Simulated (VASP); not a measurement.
GeO2 (quartz): the band gap from VASP (plane waves, PAW) at several levels of theory. Gaps are without spin-orbit coupling. Each level names its cell: its own relaxed one, PBE's, or the starting one. A gap is the smallest over the k-mesh and a band path; hybrids may have named points in place of the path, and GW has the mesh alone.

```
level              band gap (eV)
-----------------  -------------
PBE (own cell)              3.22
PBEsol (own cell)           3.37
r2SCAN (own cell)           4.10
```

The cell of the PBE (own cell) run:

```yaml
crystal:
  lattice:
    - [2.54452, -4.40723, 0.00000]
    - [2.54452, 4.40723, 0.00000]
    - [0.00000, 0.00000, 5.77281]
  atoms:
    - { symbol: Ge, position: [0.00000, 0.45594, 0.33333] }
    - { symbol: Ge, position: [0.54406, 0.54406, 0.00000] }
    - { symbol: Ge, position: [0.45594, 0.00000, 0.66667] }
    - { symbol: O, position: [0.29799, 0.39765, 0.24162] }
    - { symbol: O, position: [0.60235, 0.90034, 0.90829] }
    - { symbol: O, position: [0.70201, 0.09966, 0.42505] }
    - { symbol: O, position: [0.90034, 0.60235, 0.09171] }
    - { symbol: O, position: [0.39765, 0.29799, 0.75838] }
    - { symbol: O, position: [0.09966, 0.70201, 0.57495] }
```

Only levels that ran to the end are used. Left out are those held back, those with too coarse a band path, GW runs whose mesh misses a band edge, hybrids' fits of cells that aren't cubic and levels without matching references; a question may draw on a part of the rest.

The compound is GeO2 in the quartz structure, a metastable form; rutile is stable.
